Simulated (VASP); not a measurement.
# HfBeTe (P-6m2) in VASP: reference runs

Reference runs on HfBeTe: the cell as given.

Everything below comes from runs of VASP 6.6.1. Logs are shortened: lines on timing, memory, paths and dates and some standing lists are left out, and cuts for length are marked.

## 1. The crystal as given

It takes space group P-6m2 (No. 187, hexagonal). Conventional cell: a = 3.991 Å, b = 3.991 Å, c = 4.186 Å, α = 90.00°, β = 90.00°, γ = 120.00°. Around Hf (site symmetry -6m2) lie 6 Be at 3.11 Å and 6 Te at 3.11 Å. Be (site symmetry -6m2) is surrounded by 3 Te at 2.30 Å. Te (site symmetry -6m2) is surrounded by 3 Be at 2.30 Å.

The cell was built by a generator and needn't be a form met in nature.

## 2. Single point, PBE

INCAR

```
PREC = Accurate
ENCUT = 520
EDIFF = 1E-7
ISMEAR = -1
SIGMA = 0.05
LREAL = F
LASPH = T
NELM = 100
ALGO = Normal
ISIF = 2
LWAVE = F
LCHARG = F
GGA = PE
NBANDS = 16
```

KPOINTS

```
regular mesh
0
Gamma
  8 8 7
```

POSCAR

```
HfBeTe
1.0
    3.9910938000      0.0000000000      0.0000000000
   -1.9955469000      3.4563886200      0.0000000000
    0.0000000000      0.0000000000      4.1858667000
Hf Be Te
1 1 1
Direct
    0.6666666700      0.3333333300      0.0000000000
    0.0000000000      0.0000000000      0.5000000000
    0.3333333300      0.6666666700      0.5000000000
```

Potentials or basis: VASP PAW PBE potentials, release 64 (Hf_pv, Be, Te).

Command:

```console
$ cat potpaw_PBE.64/Hf_pv/POTCAR potpaw_PBE.64/Be/POTCAR potpaw_PBE.64/Te/POTCAR > POTCAR
$ mpirun -np 1 vasp_std > vasp.out
```

OUTCAR:

```text
PREC = Accurate
   ENCUT = 520
   EDIFF = 1E-7
   ISMEAR = -1
   LREAL = F
   LASPH = T
   NELM = 100
   ISIF = 2
   GGA = PE

 ion  position               nearest neighbor table
   1  0.667  0.333  0.000-   2 3.11   2 3.11   3 3.11   3 3.11   3 3.11   3 3.11   2 3.11   2 3.11
                             2 3.11   2 3.11   3 3.11   3 3.11
   2  0.000  0.000  0.500-   3 2.30   3 2.30   3 2.30   1 3.11   1 3.11   1 3.11   1 3.11   1 3.11
                             1 3.11
   3  0.333  0.667  0.500-   2 2.30   2 2.30   2 2.30   1 3.11   1 3.11   1 3.11   1 3.11   1 3.11
                             1 3.11

  LATTYP: Found a hexagonal cell.
 ALAT       =     3.9910938000
 C/A-ratio  =     1.0488018848

  Lattice vectors:

 A1 = (   3.9910938000,   0.0000000000,   0.0000000000)
 A2 = (  -1.9955469000,   3.4563886200,   0.0000000000)
 A3 = (   0.0000000000,   0.0000000000,   4.1858667000)

Analysis of symmetry for initial positions (statically):
=====================================================================
 Subroutine PRICEL returns:
 Original cell was already a primitive cell.

 Routine SETGRP: Setting up the symmetry group for a
 hexagonal supercell.

 Subroutine GETGRP returns: Found 12 space group operations
 (whereof 12 operations were pure point group operations)
 out of a pool of 24 trial point group operations.

The static configuration has the point symmetry D_3h.

Analysis of symmetry for dynamics (positions and initial velocities):
=====================================================================
 Subroutine PRICEL returns:
 Original cell was already a primitive cell.

 Routine SETGRP: Setting up the symmetry group for a
 hexagonal supercell.

 Subroutine GETGRP returns: Found 12 space group operations
 (whereof 12 operations were pure point group operations)
 out of a pool of 24 trial point group operations.

The dynamic configuration has the point symmetry D_3h.

 Subroutine INISYM returns: Found 12 space group operations
 (whereof 12 operations are pure point group operations),
 and found     1 'primitive' translations

----------------------------------------------------------------------------------------

                                     Primitive cell

  volume of cell :      57.7431

  direct lattice vectors                    reciprocal lattice vectors
     3.991093800  0.000000000  0.000000000     0.250557880  0.144659659  0.000000000
    -1.995546900  3.456388620  0.000000000     0.000000000  0.289319318  0.000000000
     0.000000000  0.000000000  4.185866700     0.000000000  0.000000000  0.238899151

  length of vectors
     3.991093800  3.991093800  4.185866700     0.289319319  0.289319318  0.238899151

  position of ions in fractional coordinates (direct lattice)
     0.666666670  0.333333330  0.000000000
     0.000000000  0.000000000  0.500000000
     0.333333330  0.666666670  0.500000000

  ion indices of the primitive-cell ions
   primitive index   ion index
                 1           1
                 2           2
                 3           3

----------------------------------------------------------------------------------------

 KPOINTS: regular mesh

Automatic generation of k-mesh.
 Grid dimensions read from file:
 generate k-points for:    8    8    7

 Generating k-lattice:

  Cartesian coordinates                     Fractional coordinates (reciprocal lattice)
     0.031319735  0.018082457  0.000000000     0.125000000  0.000000000  0.000000000
     0.000000000  0.036164915  0.000000000     0.000000000  0.125000000  0.000000000
     0.000000000  0.000000000  0.034128450     0.000000000  0.000000000  0.142857143

  Length of vectors
     0.036164915  0.036164915  0.034128450

  Shift w.r.t. Gamma in fractional coordinates (k-lattice)
     0.000000000  0.000000000  0.000000000

 Subroutine IBZKPT returns following result:
 ===========================================

 Found     40 irreducible k-points:

 Following reciprocal coordinates:
            Coordinates               Weight
  0.000000  0.000000  0.000000      1.000000
  0.125000 -0.000000  0.000000      6.000000
  0.250000 -0.000000  0.000000      6.000000
  0.375000  0.000000  0.000000      6.000000
  0.500000 -0.000000  0.000000      3.000000
  0.125000  0.125000  0.000000      6.000000
[... 16 lines left out ...]
  0.250000 -0.000000  0.285714     12.000000
  0.375000  0.000000  0.285714     12.000000
 [... further k-points ...]
   k-points           NKPTS =     40   k-points in BZ     NKDIM =     40   number of bands    NBANDS=     16
   number of dos      NEDOS =    301   number of ions     NIONS =      3
   total plane-waves  NPLWV =  28800
   dimension x,y,z NGX =    30 NGY =   30 NGZ =   32
   dimension x,y,z NGXF=    60 NGYF=   60 NGZF=   64
   ions per type =               1   1   1
   NGX,Y,Z   is equivalent  to a cutoff of  12.50, 12.50, 12.71 a.u.
   NGXF,Y,Z  is equivalent  to a cutoff of  24.99, 24.99, 25.42 a.u.
 SYSTEM =  unknown system
   PREC   = accura    normal or accurate (medium, high low for compatibility)
   ISTART =      0    job   : 0-new  1-cont  2-samecut
   ICHARG =      2    charge: 1-file 2-atom 10-const
   ISPIN  =      1    spin polarized calculation?
   LNONCOLLINEAR =      F non collinear calculations
   LSORBIT =      F    spin-orbit coupling
   LASPH  =      T    aspherical Exc in radial PAW
   ENCUT  =  520.0 eV  38.22 Ry    6.18 a.u.   7.42  7.42  7.78*2*pi/ulx,y,z
   NELM   =    100;   NELMIN=  2; NELMDL= -5     # of ELM steps
   EDIFF  = 0.1E-06   stopping-criterion for ELM
   LREAL  =      F    real-space projection
   EDIFFG = 0.1E-05   stopping-criterion for IOM
   NSW    =      0    number of steps for IOM
   IBRION =     -1    ionic relax: 0-MD 1-quasi-New 2-CG
   NFREE  =      0    steps in history (QN), initial steepest desc. (CG)
   ISIF   =      2    stress and relaxation
   ISYM   =      2    0-nonsym 1-usesym 2-fastsym
   POTIM  = 0.5000    time-step for ionic-motion
   TEBEG  =    0.0;   TEEND  =   0.0 temperature during run
   PSTRESS=    0.0 pullay stress
   NELECT =      18.0000    total number of electrons
   NUPDOWN=      -1.0000    fix difference up-down
   EMIN   =  10.00;   EMAX   =-10.00  energy-range for DOS
   EFERMI =   0.00;   METHOD = LEGACY
   ISMEAR =    -1;   SIGMA  =   0.05  broadening in eV -4-tet -1-fermi 0-gaus
   EFERMI_NEDOS =   21; number of points for ismear=-14 and -15
   IALGO  =     38    algorithm
   IMIX   =      4    mixing-type and parameters
     AMIX     =   0.40;   BMIX     =  1.00
     AMIX_MAG =   1.60;   BMIX_MAG =  1.00
  volume/ion in A,a.u.               =      19.25       129.89
  Fermi-wavevector in a.u.,A,eV,Ry     =   1.110024  2.097641 16.764463  1.232153
  Thomas-Fermi vector in A             =   2.246571
   LORBIT       =      0    0 simple, 1 ext, 2 COOP (PROOUT), +10 PAW based schemes
   GGA     = PE    functional components
   LHFCALC =     F    Hartree Fock is set to
   AEXX    =    0.0000 exact exchange contribution
   IVDW    =     0    specifies the selected vdW correction
   LEPSILON=     F    determine dielectric tensor
   LRPA    =     F    only Hartree local field effects (RPA)
 non-spin polarized calculation
  energy-cutoff  :      520.00
  volume of cell :       57.74
 maximum number of plane-waves:      1582
 NGX is ok and might be reduce to    30
   NGX = 15   NGY = 15   NGZ = 15

 number of electron      18.0000002 magnetization

 Free energy of the ion-electron system (eV)
  ---------------------------------------------------
  ext. energy  EPLUGINS =         0.00000000
  ---------------------------------------------------
  free energy    TOTEN  =       -15.41647737 eV

  energy without entropy =      -15.39935653  energy(sigma->0) =      -15.40791695

 E-fermi :   8.0950     XC(G=0): -10.6848

 val. band max:        8.0762430487   @ k =   0.3750   0.1250   0.4286
 cond. band min:       8.1423267735   @ k =   0.2500  -0.0000   0.2857
 fundamental gap:      0.0660837248
 Fermi energy:         8.0949747806

 k-point     1 :       0.0000    0.0000    0.0000
  band No.  band energies     occupation
      1     -23.9463      2.00000
      2     -23.9311      2.00000
      3     -23.9311      2.00000
      4      -6.6437      2.00000
      5       3.5387      2.00000
      6       3.7751      2.00000
[... 8 lines left out ...]
     15      10.0466      0.00000
     16      10.8932      0.00000

 k-point     2 :       0.1250   -0.0000    0.0000
  band No.  band energies     occupation
      1     -23.9450      2.00000
      2     -23.9395      2.00000
      3     -23.9332      2.00000
      4      -6.5051      2.00000
      5       2.8717      2.00000
      6       3.5325      2.00000
[... 8 lines left out ...]
     15      10.8544      0.00000
     16      11.7432      0.00000

 k-point     3 :       0.2500   -0.0000    0.0000
  band No.  band energies     occupation
      1     -23.9598      2.00000
      2     -23.9417      2.00000
      3     -23.9382      2.00000
      4      -6.1281      2.00000
      5       1.3384      2.00000
      6       3.2836      2.00000
[... 8 lines left out ...]
     15      11.8198      0.00000
     16      12.5169      0.00000

 k-point     4 :       0.3750    0.0000    0.0000
  band No.  band energies     occupation
      1     -23.9798      2.00000
      2     -23.9432      2.00000
      3     -23.9384      2.00000
      4      -5.6604      2.00000
      5       0.0709      2.00000
      6       2.9835      2.00000
[... 8 lines left out ...]
     15      12.5778      0.00000
     16      13.5120      0.00000
[... 324 lines left out ...]
 k-point    22 :       0.1250   -0.0000    0.2857
  band No.  band energies     occupation
      1     -23.9628      2.00000
      2     -23.9378      2.00000
      3     -23.9316      2.00000
      4      -6.1492      2.00000
      5       1.1691      2.00000
      6       3.2151      2.00000
[... 8 lines left out ...]
     15      12.1695      0.00000
     16      12.2539      0.00000

 k-point    23 :       0.2500   -0.0000    0.2857
  band No.  band energies     occupation
      1     -23.9591      2.00000
      2     -23.9571      2.00000
      3     -23.9364      2.00000
      4      -5.8505      2.00000
      5       1.3622      2.00000
      6       2.0216      2.00000
[... 8 lines left out ...]
     15      12.4832      0.00000
     16      12.8266      0.00000

 k-point    24 :       0.3750    0.0000    0.2857
  band No.  band energies     occupation
      1     -23.9771      2.00000
      2     -23.9546      2.00000
      3     -23.9412      2.00000
      4      -5.4906      2.00000
      5       0.4168      2.00000
      6       2.4230      2.00000
[... 8 lines left out ...]
     15      12.9441      0.00000
     16      13.3710      0.00000

 [... further k-points ...]

------------------------ aborting loop because EDIFF is reached ----------------------------------------

  FORCE on cell =-STRESS in cart. coord.  units (eV):
  Direction    XX          YY          ZZ          XY          YZ          ZX
  --------------------------------------------------------------------------------------
  -------------------------------------------------------------------------------------
  Total        1.2350960      1.2350960     -3.3438731      0.0000000     -0.0000000     -0.0000000
  in kB       34.2697861     34.2697861    -92.7813053      0.0000000     -0.0000000     -0.0000000
  external PRESSURE =      -8.0805777 kB  Pullay stress =       0.0000000 kB

 VOLUME and BASIS-vectors are now :
 -----------------------------------------------------------------------------
  energy-cutoff  :      520.00
  volume of cell :       57.74
      direct lattice vectors                 reciprocal lattice vectors
     3.991093800  0.000000000  0.000000000     0.250557880  0.144659659  0.000000000
    -1.995546900  3.456388620  0.000000000     0.000000000  0.289319318  0.000000000
     0.000000000  0.000000000  4.185866700     0.000000000  0.000000000  0.238899151

 POSITION                                       TOTAL-FORCE (eV/Angst)
 -----------------------------------------------------------------------------------
      1.99555      1.15213      0.00000         0.000000     -0.000000      0.000000
      0.00000      0.00000      2.09293        -0.000000      0.000000      0.000000
     -0.00000      2.30426      2.09293        -0.000000     -0.000000      0.000000
 -----------------------------------------------------------------------------------
    total drift:                               -0.000002      0.000001      0.000000

  FREE ENERGIE OF THE ION-ELECTRON SYSTEM (eV)
  ---------------------------------------------------
  free  energy   TOTEN  =       -15.4164773731 eV

  energy  without entropy=      -15.3993565262  energy(sigma->0) =      -15.40791695
```

Run time: 15 s. Hardware: 1 thread of Intel Xeon 6975P-C (Granite Rapids), shared host; peak memory 0.2 GiB.

What came out:

- Free energy: -15.4165 eV
- Pressure: -0.8 GPa
- Band gap on the k mesh: none (metal or under the smearing width)

Stress tensor (GPa, compression positive):
```
 3.43  0.00  0.00
 0.00  3.43  0.00
 0.00  0.00 -9.28
```

Spin-orbit coupling is left out, which matters for the levels of Hf, Te.
